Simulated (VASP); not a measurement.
```yaml
crystal:
  lattice:
    - [-1.86794, 1.86794, 4.12077]
    - [1.86794, -1.86794, 4.12077]
    - [1.86794, 1.86794, -4.12077]
  atoms:
    - { symbol: Al, position: [0.50000, 0.50000, 0.00000] }
    - { symbol: Al, position: [0.75000, 0.25000, 0.50000] }
    - { symbol: Al, position: [0.25000, 0.75000, 0.50000] }
    - { symbol: V, position: [0.00000, 0.00000, 0.00000] }
```

Method: PBEsol GGA, VASP's PBE PAW potentials (set 64) (plane waves; VASP 6.6.1). Numerical set-up: 480 eV cut-off, 10×10×10 Γ-centred mesh, first-order Methfessel-Paxton smearing of 0.10 eV, potentials Al V_sv.

Each row applies one change to this cell, which was relaxed at other settings and keeps the small stress of the first row; at a fixed cut-off the stress holds a Pulay part, so it need not integrate to ΔE exactly. The atoms keep their fractional positions and aren't relaxed after the strain. Stress is in GPa, positive when the cell is compressed.

```tsv
change	ΔE (meV/atom)	σxx	σyy	σzz	largest shear component, with its sign (GPa)
none	0.0	0.30	0.30	0.31	0.00
isotropic strain of -1.0 %	6.4	4.46	4.46	4.36	0.00
isotropic strain of +2.0 %	17.4	-6.54	-6.54	-6.32	0.00
biaxial strain of -3.0 % in the yz plane	29.4	5.22	10.50	11.82	0.00
```

Failed runs are left out, and for metals the shear rows, which the mesh's noise covers.

The structure comes from a computed database's Al3V entry (I4/mmm); how it stands against other phases isn't given here. The run is not spin-polarised, so no magnetic state was tried.
